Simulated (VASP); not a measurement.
These are PBE GGA, VASP's PBE PAW potentials (set 64) (plane waves; VASP 6.6.1) values and carry that method's errors.

The input files of a VASP run:

**INCAR**
```
SYSTEM = BaF2(111) slab
PREC = Normal; ENCUT = 450; LREAL = F
LASPH = T
EDIFF = 1E-5; NELM = 100; NELMIN = 4
ALGO = Normal; LMAXMIX = 4
ISMEAR = 0; SIGMA = 0.05
GGA = PE
IBRION = 2; NSW = 50; ISIF = 2
EDIFFG = -0.03
LWAVE = T; LCHARG = F
DIPOL = 0.5 0.5 0.5
LDIPOL = T; IDIPOL = 3
```

File POSCAR:
```
BaF2(111) slab
1.0
  4.4466162981   0.0000000000   0.0000000000
 -2.2233081490   3.8508826103   0.0000000000
  0.0000000000   0.0000000000  29.7366170474
F Ba
8 4
Cartesian
 -0.0000022233   2.5672563572   8.5146639789
  0.0000000000   0.0000000000  12.1453265007
  2.2233103724   1.2836262531  10.3299952398
  2.2233103724   1.2836262531  15.7759592858
 -0.0000022233   2.5672563572  13.9606577616
 -0.0000022233   2.5672563572  19.4066218076
  0.0000000000   0.0000000000  17.5912905467
  2.2233103724   1.2836262531  21.2219530685
  0.0000000000   0.0000000000   9.4223444776
  2.2233103724   1.2836262531  13.0529772628
 -0.0000022233   2.5672563572  16.6836397846
  0.0000000000   0.0000000000  20.3142725698
```

KPOINTS:
```
Automatic mesh
0
gamma
  5 5 1
0 0 0
```

POTCAR, in this order: F Ba_sv (PBE.64 set). Program: vasp_std.

Output of the run:

### OSZICAR
```
       N       E                     dE             d eps       ncg     rms          rms(c)
DAV:   1     0.968193112720E+03    0.96819E+03   -0.41258E+04   634   0.126E+03
DAV:   2     0.403480398767E+02   -0.92785E+03   -0.90430E+03   779   0.338E+02
DAV:   3    -0.722126365693E+02   -0.11256E+03   -0.11215E+03   665   0.130E+02
DAV:   4    -0.759230736604E+02   -0.37104E+01   -0.37056E+01   804   0.227E+01
DAV:   5    -0.760034035997E+02   -0.80330E-01   -0.80322E-01   836   0.325E+00    0.169E+01
DAV:   6    -0.680566550087E+02    0.79467E+01   -0.38737E+01   668   0.274E+01    0.817E+00
DAV:   7    -0.680576658098E+02   -0.10108E-02   -0.26995E+00   772   0.683E+00    0.475E+00
DAV:   8    -0.679586502272E+02    0.99016E-01   -0.41569E-01   660   0.371E+00    0.131E+00
DAV:   9    -0.679414826348E+02    0.17168E-01   -0.13684E-01   676   0.149E+00    0.356E-01
DAV:  10    -0.679383227051E+02    0.31599E-02   -0.22307E-02   699   0.626E-01    0.172E-01
DAV:  11    -0.679323519636E+02    0.59707E-02   -0.69921E-03   700   0.352E-01    0.110E-01
DAV:  12    -0.679315038399E+02    0.84812E-03   -0.22709E-03   676   0.201E-01    0.637E-02
DAV:  13    -0.679322686779E+02   -0.76484E-03   -0.24339E-03   660   0.194E-01    0.513E-02
DAV:  14    -0.679326447221E+02   -0.37604E-03   -0.56056E-04   660   0.109E-01    0.352E-02
DAV:  15    -0.679341088555E+02   -0.14641E-02   -0.20277E-04   604   0.611E-02    0.178E-02
DAV:  16    -0.679347589497E+02   -0.65009E-03   -0.65122E-05   492   0.294E-02    0.101E-02
DAV:  17    -0.679351597607E+02   -0.40081E-03   -0.44536E-05   484   0.247E-02    0.623E-03
DAV:  18    -0.679353377269E+02   -0.17797E-03   -0.17575E-05   452   0.180E-02    0.334E-03
DAV:  19    -0.679353912637E+02   -0.53537E-04   -0.66465E-06   428   0.136E-02    0.319E-03
DAV:  20    -0.679354325764E+02   -0.41313E-04   -0.33020E-06   428   0.775E-03    0.240E-03
DAV:  21    -0.679354527022E+02   -0.20126E-04   -0.17255E-06   420   0.535E-03    0.222E-03
DAV:  22    -0.679354710969E+02   -0.18395E-04   -0.12400E-06   372   0.615E-03    0.232E-03
DAV:  23    -0.679354754215E+02   -0.43246E-05   -0.45467E-07   388   0.272E-03
   1 F= -.67935475E+02 E0= -.67935475E+02  d E =-.679355E+02
       N       E                     dE             d eps       ncg     rms          rms(c)
DAV:   1    -0.679390542413E+02   -0.35831E-02   -0.20246E+00   574   0.652E+00    0.162E-01
DAV:   2    -0.679424272473E+02   -0.33730E-02   -0.38226E-02   644   0.833E-01    0.827E-02
DAV:   3    -0.679423048069E+02    0.12244E-03   -0.87521E-04   892   0.122E-01    0.552E-02
DAV:   4    -0.679420399952E+02    0.26481E-03   -0.24341E-04   644   0.125E-01    0.166E-02
DAV:   5    -0.679419930929E+02    0.46902E-04   -0.14607E-04   636   0.727E-02    0.118E-02
DAV:   6    -0.679419817313E+02    0.11362E-04   -0.15559E-05   428   0.303E-02    0.774E-03
DAV:   7    -0.679419844345E+02   -0.27032E-05   -0.23907E-05   524   0.438E-02
   2 F= -.67941984E+02 E0= -.67941984E+02  d E =-.650901E-02
       N       E                     dE             d eps       ncg     rms          rms(c)
DAV:   1    -0.679365710111E+02    0.54107E-02   -0.67665E+00   570   0.119E+01    0.296E-01
DAV:   2    -0.679480499411E+02   -0.11479E-01   -0.13006E-01   644   0.154E+00    0.159E-01
DAV:   3    -0.679476331264E+02    0.41681E-03   -0.30276E-03   876   0.218E-01    0.104E-01
DAV:   4    -0.679468099260E+02    0.82320E-03   -0.70316E-04   660   0.206E-01    0.367E-02
DAV:   5    -0.679466049135E+02    0.20501E-03   -0.49089E-04   652   0.144E-01    0.206E-02
DAV:   6    -0.679465628010E+02    0.42112E-04   -0.10526E-04   716   0.683E-02    0.143E-02
DAV:   7    -0.679465651592E+02   -0.23581E-05   -0.44985E-05   588   0.611E-02
   3 F= -.67946565E+02 E0= -.67946565E+02  d E =-.110897E-01
       N       E                     dE             d eps       ncg     rms          rms(c)
DAV:   1    -0.679462469384E+02    0.31586E-03   -0.23972E+00   576   0.731E+00    0.169E-01
DAV:   2    -0.679502712008E+02   -0.40243E-02   -0.42070E-02   644   0.877E-01    0.832E-02
DAV:   3    -0.679501126008E+02    0.15860E-03   -0.48983E-04   755   0.123E-01    0.545E-02
DAV:   4    -0.679499271136E+02    0.18549E-03   -0.37810E-04   668   0.176E-01    0.179E-02
DAV:   5    -0.679499281351E+02   -0.10215E-05   -0.15155E-04   660   0.643E-02    0.179E-02
DAV:   6    -0.679499263878E+02    0.17474E-05   -0.71398E-06   420   0.141E-02
   4 F= -.67949926E+02 E0= -.67949926E+02  d E =-.336123E-02
       N       E                     dE             d eps       ncg     rms          rms(c)
DAV:   1    -0.679426538976E+02    0.72742E-02   -0.67868E+00   570   0.123E+01    0.291E-01
DAV:   2    -0.679539700035E+02   -0.11316E-01   -0.11988E-01   660   0.149E+00    0.144E-01
DAV:   3    -0.679534579620E+02    0.51204E-03   -0.14239E-03   739   0.219E-01    0.921E-02
DAV:   4    -0.679528711982E+02    0.58676E-03   -0.10342E-03   684   0.296E-01    0.321E-02
DAV:   5    -0.679528262441E+02    0.44954E-04   -0.43540E-04   660   0.122E-01    0.287E-02
DAV:   6    -0.679527989891E+02    0.27255E-04   -0.49063E-05   564   0.426E-02    0.151E-02
DAV:   7    -0.679527566278E+02    0.42361E-04   -0.39400E-05   548   0.754E-02    0.777E-03
DAV:   8    -0.679527563065E+02    0.32129E-06   -0.69516E-05   660   0.857E-02
   5 F= -.67952756E+02 E0= -.67952756E+02  d E =-.619115E-02
       N       E                     dE             d eps       ncg     rms          rms(c)
DAV:   1    -0.679516214411E+02    0.11352E-02   -0.93334E-01   574   0.453E+00    0.105E-01
DAV:   2    -0.679531261458E+02   -0.15047E-02   -0.15813E-02   660   0.535E-01    0.510E-02
DAV:   3    -0.679530598389E+02    0.66307E-04   -0.17821E-04   732   0.759E-02    0.332E-02
DAV:   4    -0.679529797108E+02    0.80128E-04   -0.14927E-04   644   0.122E-01    0.990E-03
DAV:   5    -0.679529803083E+02   -0.59756E-06   -0.64628E-05   578   0.419E-02
   6 F= -.67952980E+02 E0= -.67952980E+02  d E =-.641515E-02
       N       E                     dE             d eps       ncg     rms          rms(c)
DAV:   1    -0.679516232151E+02    0.13565E-02   -0.14581E+00   570   0.524E+00    0.171E-01
DAV:   2    -0.679543077619E+02   -0.26845E-02   -0.30324E-02   636   0.764E-01    0.886E-02
DAV:   3    -0.679542601215E+02    0.47640E-04   -0.71544E-04   730   0.137E-01    0.535E-02
DAV:   4    -0.679542147773E+02    0.45344E-04   -0.50598E-04   636   0.150E-01    0.306E-02
DAV:   5    -0.679542102789E+02    0.44984E-05   -0.62713E-05   619   0.432E-02
   7 F= -.67954210E+02 E0= -.67954210E+02  d E =-.122997E-02
```

File OUTCAR:
```
------------------------ aborting loop because EDIFF is reached ----------------------------------------
  FORCE on cell =-STRESS in cart. coord.  units (eV):
  Direction    XX          YY          ZZ          XY          YZ          ZX
  --------------------------------------------------------------------------------------
  Total       -4.4441426     -4.4441424     -2.9607350     -0.0000000      0.0000000      0.0000000
  in kB      -13.9835382    -13.9835377     -9.3159818     -0.0000000      0.0000000      0.0000000
  external PRESSURE =     -12.4276859 kB  Pullay stress =       0.0000000 kB
  volume of cell :      509.19
      direct lattice vectors                 reciprocal lattice vectors
     4.446616298  0.000000000  0.000000000     0.224890104  0.129840364  0.000000000
    -2.223308149  3.850882610  0.000000000     0.000000000  0.259680728  0.000000000
     0.000000000  0.000000000 29.736617047     0.000000000  0.000000000  0.033628573
 POSITION                                       TOTAL-FORCE (eV/Angst)
 -----------------------------------------------------------------------------------
     -0.00000      2.56726      8.57449        -0.000000      0.000000      0.025369
     -0.00000      0.00000     12.09823        -0.000000     -0.000000      0.027789
      2.22331      1.28363     10.34141        -0.000000      0.000000      0.011654
      2.22331      1.28363     15.77578        -0.000000      0.000000      0.016948
     -0.00000      2.56726     13.96083         0.000000     -0.000000     -0.016948
     -0.00000      2.56726     19.39521         0.000000     -0.000000     -0.011654
      0.00000      0.00000     17.63839        -0.000000      0.000000     -0.027789
      2.22331      1.28363     21.16213         0.000000      0.000000     -0.025369
     -0.00000      0.00000      9.41130        -0.000000      0.000000      0.003214
      2.22331      1.28363     13.03814        -0.000000      0.000000      0.001220
     -0.00000      2.56726     16.69848         0.000000     -0.000000     -0.001220
      0.00000      0.00000     20.32532        -0.000000      0.000000     -0.003214
 -----------------------------------------------------------------------------------
    total drift:                                0.000000      0.000000      0.000000
  FREE ENERGIE OF THE ION-ELECTRON SYSTEM (eV)
  ---------------------------------------------------
  free  energy   TOTEN  =       -67.9542102789 eV

  energy  without entropy=      -67.9542102789  energy(sigma->0) =      -67.95421028

 reached required accuracy - stopping structural energy minimisation
```
(Selected blocks of OUTCAR.)

CONTCAR:
```
BaF2(111) slab
   1.00000000000000
     4.4466162981000004    0.0000000000000000    0.0000000000000000
    -2.2233081490000002    3.8508826102999998    0.0000000000000000
     0.0000000000000000    0.0000000000000000   29.7366170473999993
  F               Ba
     8     4
Direct
     0.3333330000000032    0.6666669999999968    0.2883477880344892
     0.0000000000000000    0.0000000000000000    0.4068462101591922
     0.6666669999999968    0.3333330000000032    0.3477667439413309
     0.6666669999999968    0.3333330000000032    0.5305170518567391
     0.3333330000000032    0.6666669999999968    0.4694829481432610
     0.3333330000000032    0.6666669999999968    0.6522332560586690
     0.0000000000000000    0.0000000000000000    0.5931537898408078
     0.6666669999999968    0.3333330000000032    0.7116522119655108
     0.0000000000000000    0.0000000000000000    0.3164884787232182
     0.6666669999999968    0.3333330000000032    0.4384539131062943
     0.3333330000000032    0.6666669999999968    0.5615460868937057
     0.0000000000000000    0.0000000000000000    0.6835115212767817
```

At this cut-off the stress carries a Pulay error, which pulls relaxed volumes low.

The cell is a thin slab with vacuum, built from BaF2 (fluorite): (111) face.
